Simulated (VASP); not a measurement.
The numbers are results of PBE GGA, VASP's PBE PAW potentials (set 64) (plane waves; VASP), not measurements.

VASP ran on this input.

File KPOINTS:
```
Automatic mesh
0
Gamma
9 9 1
0 0 0
```

### INCAR
```
! general
SYSTEM   =  ZrN(100) slab
PREC     =  Normal
ENCUT    =  450   ! plane-wave cut-off (eV)
LREAL    =  .False.   ! projection in real space or not
LASPH    =  .True.   ! aspherical one-centre terms

! electronic loop
EDIFF    =  1E-5
NELM     =  100
NELMIN   =  4
ALGO     =  Normal   ! blocked Davidson
LMAXMIX  =  4   ! l cut-off of mixed one-centre charges

! smearing
ISMEAR   =  1
SIGMA    =  0.1

! functional
GGA      =  PE   ! PBE

! ions
IBRION   =  2   ! conjugate gradients
NSW      =  50   ! most ionic steps
ISIF     =  2   ! forces and stress, cell fixed
EDIFFG   =  -0.03   ! ionic stop

! output
LWAVE    =  .True.
LCHARG   =  .False.

! other
LDIPOL   =  .True.
IDIPOL   =  3
DIPOL    =  0.5 0.5 0.5
```

File POSCAR:
```
ZrN(100) slab
1.0
  3.2496309098   0.0000000000   0.0000000000
  0.0000000000   3.2496309098   0.0000000000
  0.0000000000   0.0000000000  24.2426724996
Zr N
4 4
Cartesian
  0.0000000000   1.6248154549   8.6745858018
  1.6248154549   0.0000000000  10.9724275147
  0.0000000000   1.6248154549  13.2702449849
  1.6248154549   0.0000000000  15.5680866978
  0.0000000000   1.6248154549  10.9724275147
  1.6248154549   0.0000000000   8.6745858018
  0.0000000000   1.6248154549  15.5680866978
  1.6248154549   0.0000000000  13.2702449849
```

POTCAR, in this order: Zr_sv N (PBE.64 set). Program: vasp_std.

What VASP printed:

**OSZICAR**
```
...
DAV:   2    -0.212347410133E+02   -0.69900E+03   -0.68791E+03  1520   0.424E+02
DAV:   3    -0.896989748944E+02   -0.68464E+02   -0.67891E+02  1776   0.113E+02
DAV:   4    -0.957237986332E+02   -0.60248E+01   -0.60175E+01  2040   0.312E+01
DAV:   5    -0.961325579283E+02   -0.40876E+00   -0.40876E+00  1840   0.627E+00    0.413E+01
DAV:   6    -0.799919449863E+02    0.16141E+02   -0.11745E+02  1480   0.431E+01    0.178E+01
DAV:   7    -0.796856414319E+02    0.30630E+00   -0.16967E+01  1616   0.159E+01    0.945E+00
DAV:   8    -0.795844173340E+02    0.10122E+00   -0.73384E+00  1632   0.109E+01    0.246E+00
DAV:   9    -0.793739770043E+02    0.21044E+00   -0.29522E+00  1568   0.599E+00    0.111E+00
DAV:  10    -0.793688529725E+02    0.51240E-02   -0.18971E-01  1624   0.224E+00    0.651E-01
DAV:  11    -0.793687412458E+02    0.11173E-03   -0.20437E-02  1448   0.884E-01    0.235E-01
DAV:  12    -0.793683860717E+02    0.35517E-03   -0.85299E-03  1592   0.392E-01    0.987E-02
DAV:  13    -0.793691403842E+02   -0.75431E-03   -0.75147E-04  1456   0.137E-01    0.576E-02
DAV:  14    -0.793703255199E+02   -0.11851E-02   -0.59387E-04  1432   0.946E-02    0.315E-02
DAV:  15    -0.793712621917E+02   -0.93667E-03   -0.50370E-04  1440   0.762E-02    0.354E-02
DAV:  16    -0.793714287905E+02   -0.16660E-03   -0.84307E-05  1240   0.391E-02    0.129E-02
DAV:  17    -0.793715857417E+02   -0.15695E-03   -0.50482E-05  1056   0.180E-02    0.766E-03
DAV:  18    -0.793716010257E+02   -0.15284E-04   -0.73943E-06   960   0.102E-02    0.435E-03
DAV:  19    -0.793716125778E+02   -0.11552E-04   -0.10240E-05   920   0.104E-02    0.320E-03
DAV:  20    -0.793716178797E+02   -0.53019E-05   -0.34761E-06   872   0.675E-03
   1 F= -.79371618E+02 E0= -.79371360E+02  d E =-.793716E+02
       N       E                     dE             d eps       ncg     rms          rms(c)
DAV:   1    -0.794454706619E+02   -0.73858E-01   -0.70483E+01  1200   0.537E+01    0.247E+00
DAV:   2    -0.796083604233E+02   -0.16289E+00   -0.17256E+00  1536   0.758E+00    0.129E+00
DAV:   3    -0.796012622098E+02    0.70982E-02   -0.61053E-02  1672   0.120E+00    0.653E-01
DAV:   4    -0.795995834974E+02    0.16787E-02   -0.10772E-02  1512   0.526E-01    0.202E-01
DAV:   5    -0.795993508077E+02    0.23269E-03   -0.16435E-03  1544   0.205E-01    0.914E-02
DAV:   6    -0.795992546433E+02    0.96164E-04   -0.46716E-04  1512   0.121E-01    0.450E-02
DAV:   7    -0.795992262677E+02    0.28376E-04   -0.16179E-04  1432   0.730E-02    0.181E-02
DAV:   8    -0.795992568952E+02   -0.30628E-04   -0.42511E-05  1112   0.317E-02    0.104E-02
DAV:   9    -0.795993142947E+02   -0.57399E-04   -0.26743E-05  1040   0.183E-02    0.701E-03
DAV:  10    -0.795993673318E+02   -0.53037E-04   -0.20144E-05  1032   0.149E-02    0.393E-03
DAV:  11    -0.795993946734E+02   -0.27342E-04   -0.12136E-05   952   0.756E-03    0.210E-03
DAV:  12    -0.795994039741E+02   -0.93007E-05   -0.27182E-06   936   0.418E-03
   2 F= -.79599404E+02 E0= -.79598093E+02  d E =-.227786E+00
       N       E                     dE             d eps       ncg     rms          rms(c)
DAV:   1    -0.795972095330E+02    0.21851E-02   -0.71117E+00  1200   0.173E+01    0.810E-01
DAV:   2    -0.796118575575E+02   -0.14648E-01   -0.17220E-01  1520   0.237E+00    0.533E-01
DAV:   3    -0.796115700302E+02    0.28753E-03   -0.14059E-02  1696   0.666E-01    0.223E-01
DAV:   4    -0.796113134265E+02    0.25660E-03   -0.57392E-03  1512   0.425E-01    0.699E-02
DAV:   5    -0.796112678914E+02    0.45535E-04   -0.94692E-04  1408   0.182E-01    0.301E-02
DAV:   6    -0.796112656288E+02    0.22626E-05   -0.41504E-05  1272   0.388E-02
   3 F= -.79611266E+02 E0= -.79609726E+02  d E =-.239648E+00
       N       E                     dE             d eps       ncg     rms          rms(c)
DAV:   1    -0.796115333336E+02   -0.26544E-03   -0.30269E-01  1200   0.358E+00    0.166E-01
DAV:   2    -0.796121396957E+02   -0.60636E-03   -0.72779E-03  1520   0.490E-01    0.119E-01
DAV:   3    -0.796121222971E+02    0.17399E-04   -0.71002E-04  1672   0.149E-01    0.506E-02
DAV:   4    -0.796121123341E+02    0.99631E-05   -0.27609E-04  1240   0.926E-02    0.123E-02
DAV:   5    -0.796121107016E+02    0.16325E-05   -0.40615E-05  1168   0.389E-02
   4 F= -.79612111E+02 E0= -.79610668E+02  d E =-.240493E+00
       N       E                     dE             d eps       ncg     rms          rms(c)
DAV:   1    -0.796165737830E+02   -0.44614E-02   -0.40612E+00  1200   0.127E+01    0.290E-01
DAV:   2    -0.796232309633E+02   -0.66572E-02   -0.86755E-02  1440   0.188E+00    0.163E-01
DAV:   3    -0.796232016404E+02    0.29323E-04   -0.35280E-03  1896   0.281E-01    0.889E-02
DAV:   4    -0.796231480420E+02    0.53598E-04   -0.44326E-04  1488   0.114E-01    0.370E-02
DAV:   5    -0.796231433111E+02    0.47310E-05   -0.16699E-04  1208   0.759E-02    0.133E-02
DAV:   6    -0.796231434995E+02   -0.18839E-06   -0.28839E-05  1032   0.344E-02
   5 F= -.79623143E+02 E0= -.79621918E+02  d E =-.110328E-01
       N       E                     dE             d eps       ncg     rms          rms(c)
DAV:   1    -0.796215049612E+02    0.16383E-02   -0.28109E+00  1200   0.105E+01    0.256E-01
DAV:   2    -0.796260564339E+02   -0.45515E-02   -0.60056E-02  1448   0.157E+00    0.153E-01
DAV:   3    -0.796260367472E+02    0.19687E-04   -0.23501E-03  1912   0.232E-01    0.834E-02
DAV:   4    -0.796260090910E+02    0.27656E-04   -0.28356E-04  1456   0.897E-02    0.305E-02
DAV:   5    -0.796260187498E+02   -0.96588E-05   -0.83777E-05  1152   0.535E-02
   6 F= -.79626019E+02 E0= -.79625227E+02  d E =-.139080E-01
       N       E                     dE             d eps       ncg     rms          rms(c)
DAV:   1    -0.796260177610E+02   -0.86700E-05   -0.52657E-03  1232   0.455E-01    0.113E-02
DAV:   2    -0.796260323205E+02   -0.14559E-04   -0.10888E-04  1416   0.664E-02    0.791E-03
DAV:   3    -0.796260376686E+02   -0.53481E-05   -0.37816E-06   912   0.113E-02    0.428E-03
DAV:   4    -0.796260464788E+02   -0.88102E-05   -0.25261E-06   864   0.747E-03
   7 F= -.79626046E+02 E0= -.79625240E+02  d E =-.139358E-01
       N       E                     dE             d eps       ncg     rms          rms(c)
DAV:   1    -0.796266529412E+02   -0.61527E-03   -0.34196E-01  1200   0.370E+00    0.120E-01
DAV:   2    -0.796271637297E+02   -0.51079E-03   -0.60043E-03  1400   0.480E-01    0.746E-02
DAV:   3    -0.796271520541E+02    0.11676E-04   -0.28824E-04  1744   0.840E-02    0.396E-02
DAV:   4    -0.796271570467E+02   -0.49926E-05   -0.81144E-05  1304   0.503E-02
   8 F= -.79627157E+02 E0= -.79626399E+02  d E =-.111057E-02
       N       E                     dE             d eps       ncg     rms          rms(c)
DAV:   1    -0.796247324743E+02    0.24196E-02   -0.24456E+00  1200   0.990E+00    0.328E-01
DAV:   2    -0.796283881670E+02   -0.36557E-02   -0.42791E-02  1400   0.128E+00    0.200E-01
DAV:   3    -0.796282923038E+02    0.95863E-04   -0.21239E-03  1776   0.227E-01    0.105E-01
DAV:   4    -0.796282986561E+02   -0.63523E-05   -0.65666E-04  1544   0.141E-01    0.372E-02
DAV:   5    -0.796282968793E+02    0.17768E-05   -0.21295E-04  1208   0.814E-02    0.150E-02
DAV:   6    -0.796282929146E+02    0.39647E-05   -0.25685E-05  1056   0.299E-02
   9 F= -.79628293E+02 E0= -.79627545E+02  d E =-.224644E-02
       N       E                     dE             d eps       ncg     rms          rms(c)
DAV:   1    -0.796282384136E+02    0.58466E-04   -0.52260E-02  1200   0.145E+00    0.476E-02
DAV:   2    -0.796283144335E+02   -0.76020E-04   -0.89202E-04  1464   0.186E-01    0.303E-02
DAV:   3    -0.796283127098E+02    0.17238E-05   -0.43795E-05  1272   0.334E-02    0.159E-02
DAV:   4    -0.796283132512E+02   -0.54142E-06   -0.16212E-05   920   0.240E-02
  10 F= -.79628313E+02 E0= -.79627568E+02  d E =-.226677E-02
```

File OUTCAR:
```
------------------------ aborting loop because EDIFF is reached ----------------------------------------
  FORCE on cell =-STRESS in cart. coord.  units (eV):
  Direction    XX          YY          ZZ          XY          YZ          ZX
  --------------------------------------------------------------------------------------
  Total       -4.7996270     -4.7996270     -0.7002900      0.0000000      0.0000000     -0.0000000
  in kB      -30.0378952    -30.0378952     -4.3826820      0.0000000      0.0000000     -0.0000000
  external PRESSURE =     -21.4861575 kB  Pullay stress =       0.0000000 kB
  volume of cell :      256.01
      direct lattice vectors                 reciprocal lattice vectors
     3.249630910  0.000000000  0.000000000     0.307727255  0.000000000  0.000000000
     0.000000000  3.249630910  0.000000000     0.000000000  0.307727255  0.000000000
     0.000000000  0.000000000 24.242672500     0.000000000  0.000000000  0.041249578
 POSITION                                       TOTAL-FORCE (eV/Angst)
 -----------------------------------------------------------------------------------
      0.00000      1.62482      8.78421         0.000000      0.000000      0.013203
      1.62482      0.00000     11.00788        -0.000000      0.000000     -0.027528
      0.00000      1.62482     13.23480         0.000000     -0.000000      0.027528
      1.62482      0.00000     15.45846        -0.000000      0.000000     -0.013203
      0.00000      1.62482     10.92952         0.000000      0.000000      0.019455
      1.62482      0.00000      8.63053        -0.000000      0.000000      0.025216
      0.00000      1.62482     15.61215         0.000000      0.000000     -0.025216
      1.62482      0.00000     13.31315        -0.000000      0.000000     -0.019455
 -----------------------------------------------------------------------------------
    total drift:                                0.000000      0.000000     -0.000000
  FREE ENERGIE OF THE ION-ELECTRON SYSTEM (eV)
  ---------------------------------------------------
  free  energy   TOTEN  =       -79.6283132512 eV

  energy  without entropy=      -79.6260788473  energy(sigma->0) =      -79.62756845

 reached required accuracy - stopping structural energy minimisation
```
(Selected blocks of OUTCAR.)

### CONTCAR
```
ZrN(100) slab
   1.00000000000000
     3.2496309098000000    0.0000000000000000    0.0000000000000000
     0.0000000000000000    3.2496309098000000    0.0000000000000000
     0.0000000000000000    0.0000000000000000   24.2426724996000011
  Zr              N
     4     4
Direct
     0.0000000000000000    0.5000000000000000    0.3623450634195043
     0.5000000000000000    0.0000000000000000    0.4540702608455437
     0.0000000000000000    0.5000000000000000    0.5459297391544563
     0.5000000000000000    0.0000000000000000    0.6376549365804957
     0.0000000000000000    0.5000000000000000    0.4508381083010697
     0.5000000000000000    0.0000000000000000    0.3560055577629802
     0.0000000000000000    0.5000000000000000    0.6439944422370196
     0.5000000000000000    0.0000000000000000    0.5491618916989305
```

At this cut-off the stress carries a Pulay error, which pulls relaxed volumes low.

The cell is a thin slab with vacuum, built from ZrN (rock salt): (100) face.
